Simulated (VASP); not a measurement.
Method: PBEsol GGA, VASP's PBE PAW potentials (set 64) (plane waves; VASP).

The input files of a VASP run:

File KPOINTS:
```
Automatic mesh
0
Gamma
9 9 5
0 0 0
```

INCAR:
```
# general
SYSTEM  = ZnO
PREC    = Accurate
ENCUT   = 620   # plane-wave cut-off (eV)
LREAL   = .False.
LASPH   = .True.   # aspherical one-centre terms

# electronic loop
EDIFF   = 1E-6
NELM    = 100
ALGO    = Normal
LMAXMIX = 4

# smearing
ISMEAR  = 0   # Gaussian
SIGMA   = 0.05   # width (eV)

# functional
GGA     = PS   # PBEsol

# ions
IBRION  = 2
NSW     = 40
ISIF    = 4
EDIFFG  = -0.005   # ionic stop

# output
LWAVE   = .False.
LCHARG  = .False.
```

**POSCAR**
```
ZnO
1.0
  1.5859129296  -2.7468821945   0.0000000000
  1.5859129296   2.7468821945   0.0000000000
  0.0000000000   0.0000000000   5.1171335976
Zn O
2 2
Direct
  0.6666670000   0.3333330000   0.5015316234
  0.3333330000   0.6666670000   0.0015316234
  0.6666670000   0.3333330000   0.8804683766
  0.3333330000   0.6666670000   0.3804683766
```

POTCAR, in this order: Zn O (PBE.64 set). Program: vasp_std.

What VASP printed:

OUTCAR:
```
 ion  position               nearest neighbor table
   1  0.667  0.333  0.502-   4 1.93   4 1.93   4 1.93   3 1.94
   2  0.333  0.667  0.002-   3 1.93   3 1.93   3 1.93   4 1.94
   3  0.667  0.333  0.880-   2 1.93   2 1.93   2 1.93   1 1.94
   4  0.333  0.667  0.380-   1 1.93   1 1.93   1 1.93   2 1.94
  LATTYP: Found a hexagonal cell.
 ALAT       =     3.1718262264
 C/A-ratio  =     1.6133083064
 Subroutine PRICEL returns:
 Original cell was already a primitive cell.
 Subroutine GETGRP returns: Found 12 space group operations
The static configuration has the point symmetry C_3v.
 The point group associated with its full space group is C_6v.
The dynamic configuration has the point symmetry C_3v.
 Subroutine INISYM returns: Found 12 space group operations
 Subroutine IBZKPT returns following result:
 Found     36 irreducible k-points:

 Following reciprocal coordinates:
            Coordinates               Weight
  0.000000  0.000000  0.000000      1.000000
  0.111111 -0.000000  0.000000      6.000000
  0.222222  0.000000  0.000000      6.000000
  0.333333 -0.000000  0.000000      6.000000
  0.444444  0.000000  0.000000      6.000000
  0.111111  0.111111  0.000000      6.000000
  0.222222  0.111111  0.000000     12.000000
  0.333333  0.111111  0.000000     12.000000
  0.444444  0.111111  0.000000      6.000000
  0.222222  0.222222  0.000000      6.000000
  0.333333  0.222222  0.000000     12.000000
  0.333333  0.333333  0.000000      2.000000
  0.000000  0.000000  0.200000      2.000000
  0.111111 -0.000000  0.200000     12.000000
  0.222222  0.000000  0.200000     12.000000
  0.333333 -0.000000  0.200000     12.000000
  0.444444  0.000000  0.200000     12.000000
  0.111111  0.111111  0.200000     12.000000
  0.222222  0.111111  0.200000     24.000000
  0.333333  0.111111  0.200000     24.000000
  0.444444  0.111111  0.200000     12.000000
  0.222222  0.222222  0.200000     12.000000
  0.333333  0.222222  0.200000     24.000000
  0.333333  0.333333  0.200000      4.000000
  0.000000  0.000000  0.400000      2.000000
  0.111111 -0.000000  0.400000     12.000000
  0.222222  0.000000  0.400000     12.000000
  0.333333 -0.000000  0.400000     12.000000
  0.444444  0.000000  0.400000     12.000000
  0.111111  0.111111  0.400000     12.000000
  0.222222  0.111111  0.400000     24.000000
  0.333333  0.111111  0.400000     24.000000
  0.444444  0.111111  0.400000     12.000000
  0.222222  0.222222  0.400000     12.000000
  0.333333  0.222222  0.400000     24.000000
  0.333333  0.333333  0.400000      4.000000
   k-points           NKPTS =     36   k-points in BZ     NKDIM =     36   number of bands    NBANDS=     22
   number of dos      NEDOS =    301   number of ions     NIONS =      4
   total plane-waves  NPLWV =  32928
   dimension x,y,z NGX =    28 NGY =   28 NGZ =   42
   dimension x,y,z NGXF=    56 NGYF=   56 NGZF=   84
   ions per type =               2   2
   PREC   = accura    normal or accurate (medium, high low for compatibility)
   ISTART =      0    job   : 0-new  1-cont  2-samecut
   ICHARG =      2    charge: 1-file 2-atom 10-const
   ISPIN  =      1    spin polarized calculation?
   LNONCOLLINEAR =      F non collinear calculations
   LSORBIT =      F    spin-orbit coupling
   INIWAV =      1    electr: 0-lowe 1-rand  2-diag
   ENCUT  =  620.0 eV  45.57 Ry    6.75 a.u.   6.44  6.44 10.39*2*pi/ulx,y,z
   NELM   =    100;   NELMIN=  2; NELMDL= -5     # of ELM steps
   EDIFF  = 0.1E-05   stopping-criterion for ELM
   LREAL  =      F    real-space projection
   NLSPLINE    = F    spline interpolate recip. space projectors
   LMAXMIX     =    4 max onsite mixed and CHGCAR
...
```

### OSZICAR
```
       N       E                     dE             d eps       ncg     rms          rms(c)
DAV:   1     0.306930590291E+03    0.30693E+03   -0.21065E+04  1592   0.275E+03
DAV:   2     0.101038060226E+02   -0.29683E+03   -0.28412E+03  1710   0.479E+02
DAV:   3    -0.215253185154E+02   -0.31629E+02   -0.31411E+02  1860   0.164E+02
DAV:   4    -0.221428936066E+02   -0.61758E+00   -0.61696E+00  1758   0.242E+01
DAV:   5    -0.221476527498E+02   -0.47591E-02   -0.47590E-02  1848   0.204E+00    0.162E+01
DAV:   6    -0.192260247056E+02    0.29216E+01   -0.98981E+00  2792   0.700E+01    0.106E+01
DAV:   7    -0.193688885043E+02   -0.14286E+00   -0.23501E+00  1634   0.181E+01    0.610E+00
DAV:   8    -0.193774551357E+02   -0.85666E-02   -0.67993E-01  2388   0.845E+00    0.169E+00
DAV:   9    -0.193247074313E+02    0.52748E-01   -0.14786E-01  2516   0.724E+00    0.339E-01
DAV:  10    -0.193273588469E+02   -0.26514E-02   -0.48898E-02  1656   0.174E+00    0.146E-01
DAV:  11    -0.193271934630E+02    0.16538E-03   -0.19763E-03  2270   0.828E-01    0.348E-02
DAV:  12    -0.193272240779E+02   -0.30615E-04   -0.26116E-04  1858   0.349E-01    0.146E-02
DAV:  13    -0.193272265927E+02   -0.25149E-05   -0.19542E-05  1776   0.940E-02    0.751E-03
DAV:  14    -0.193272272750E+02   -0.68223E-06   -0.30755E-06  1626   0.213E-02
   1 F= -.19327227E+02 E0= -.19327227E+02  d E =-.193272E+02
       N       E                     dE             d eps       ncg     rms          rms(c)
DAV:   1    -0.193272631900E+02   -0.36597E-04   -0.19038E-03  1608   0.375E-01    0.424E-02
DAV:   2    -0.193272445434E+02    0.18647E-04   -0.95058E-05  1878   0.140E-01    0.251E-02
DAV:   3    -0.193272301205E+02    0.14423E-04   -0.15883E-05  2268   0.717E-02    0.272E-03
DAV:   4    -0.193272304840E+02   -0.36351E-06   -0.43733E-06  1596   0.196E-02
   2 F= -.19327230E+02 E0= -.19327230E+02  d E =-.320906E-05
       N       E                     dE             d eps       ncg     rms          rms(c)
DAV:   1    -0.193272348499E+02   -0.47293E-05   -0.20891E-04  1608   0.124E-01    0.139E-02
DAV:   2    -0.193272327645E+02    0.20853E-05   -0.99504E-06  1872   0.457E-02    0.823E-03
DAV:   3    -0.193272312064E+02    0.15582E-05   -0.12495E-06  1070   0.232E-02    0.773E-04
DAV:   4    -0.193272313010E+02   -0.94644E-07   -0.10315E-06   810   0.105E-02
   3 F= -.19327231E+02 E0= -.19327231E+02  d E =-.402603E-05
```

OUTCAR:
```
------------------------ aborting loop because EDIFF is reached ----------------------------------------
  FORCE on cell =-STRESS in cart. coord.  units (eV):
  Direction    XX          YY          ZZ          XY          YZ          ZX
  --------------------------------------------------------------------------------------
  Total        2.8017834      2.8017843      2.8109846      0.0000000      0.0000000      0.0000000
  in kB      100.6859831    100.6860156    101.0166413      0.0000000      0.0000000      0.0000000
  external PRESSURE =     100.7962133 kB  Pullay stress =       0.0000000 kB
  volume of cell :       44.58
      direct lattice vectors                 reciprocal lattice vectors
     1.585748236 -2.746596956  0.000000000     0.315308564 -0.182043455 -0.000000000
     1.585748236  2.746596956  0.000000000     0.315308564  0.182043455  0.000000000
     0.000000000 -0.000000000  5.118196532     0.000000000  0.000000000  0.195381321
  FREE ENERGIE OF THE ION-ELECTRON SYSTEM (eV)
  ---------------------------------------------------
  free  energy   TOTEN  =       -19.3272313010 eV

  energy  without entropy=      -19.3272313010  energy(sigma->0) =      -19.32723130

 reached required accuracy - stopping structural energy minimisation
```
(Selected blocks of OUTCAR.)

**CONTCAR**
```
ZnO
   1.00000000000000
     1.5857482363915025   -2.7465969562059187    0.0000000000000000
     1.5857482363915025    2.7465969562059187    0.0000000000000000
     0.0000000000000000   -0.0000000000000000    5.1181965320366292
  Zn              O
     2     2
Direct
     0.6666669999999968    0.3333330000000032    0.5015134753091934
     0.3333330000000032    0.6666669999999968    0.0015134753091934
     0.6666669999999968    0.3333330000000032    0.8804865246908045
     0.3333330000000032    0.6666669999999968    0.3804865246908045
```

File OUTCAR:
```
 val. band max:        1.6735179653   @ k =   0.0000   0.0000   0.0000

 cond. band min:       2.4431096124   @ k =   0.0000   0.0000   0.0000


 Fermi energy:         1.9537264725

 k-point     1 :       0.0000    0.0000    0.0000
  band No.  band energies     occupation
      1     -16.9345      2.00000
      2     -16.0875      2.00000
      3      -4.5953      2.00000
      4      -4.3988      2.00000
      5      -4.3988      2.00000
      6      -4.3481      2.00000
      7      -4.1846      2.00000
      8      -4.1845      2.00000
      9      -2.9904      2.00000
     10      -2.9904      2.00000
     11      -2.7414      2.00000
     12      -2.7414      2.00000
     13      -2.4417      2.00000
     14       0.7937      2.00000
     15       0.7937      2.00000
     16       1.5604      2.00000
     17       1.6735      2.00000
     18       1.6735      2.00000
     19       2.4431      0.00000
     20       7.0281      0.00000
     21       9.9577      0.00000
     22      14.7804      0.00000

 k-point     2 :       0.1111   -0.0000    0.0000
  band No.  band energies     occupation
      1     -16.8557      2.00000
      2     -16.0523      2.00000
      3      -4.5320      2.00000
      4      -4.4454      2.00000
      5      -4.3556      2.00000
      6      -4.3038      2.00000
      7      -4.1947      2.00000
      8      -4.1234      2.00000
      9      -3.0258      2.00000
     10      -2.9948      2.00000
     11      -2.7341      2.00000
     12      -2.6992      2.00000
     13      -2.4558      2.00000
     14       0.3240      2.00000
     15       0.6140      2.00000
     16       0.9663      2.00000
     17       1.4712      2.00000
     18       1.5763      2.00000
     19       3.3213      0.00000
     20       7.5655      0.00000
     21       9.9340      0.00000
     22      13.5209      0.00000

 k-point     3 :       0.2222    0.0000    0.0000
  band No.  band energies     occupation
      1     -16.6448      2.00000
...
```

The compound is ZnO in the wurtzite structure. This cell is one point of a volume scan, at 0.94 of the reference volume. Symmetry was kept, so distortions that lower it aren't found.
